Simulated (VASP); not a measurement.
A 71-atom supercell of ZnO (wurtzite) holds Zn vacancy in charge state -2. It is relaxed twice, with the total moment held at 0 and at 2 μB. The numbers are results of PBE GGA, VASP's PBE PAW potentials (set 64) (plane waves; VASP), not measurements. Numerical set-up: PREC = Normal, LREAL = Auto, ISYM = 0, NELECT = 638.0, EDIFF = 1E-5, 400 eV cut-off, 1×1×1 Γ-centred mesh, Gaussian smearing of 0.050 eV, potentials Zn O.

The cell is charged, with a uniform compensating background. The supercell is sampled at Γ alone, which is coarse: total energies, pressure and levels can be off, energies of defects by several tenths of an eV.

Task: Which spin state lies lower, and by how much?

Result: The state with 0 μB lies lower, by 0.55 eV.

The cell is a supercell with a defect, built from ZnO (wurtzite).
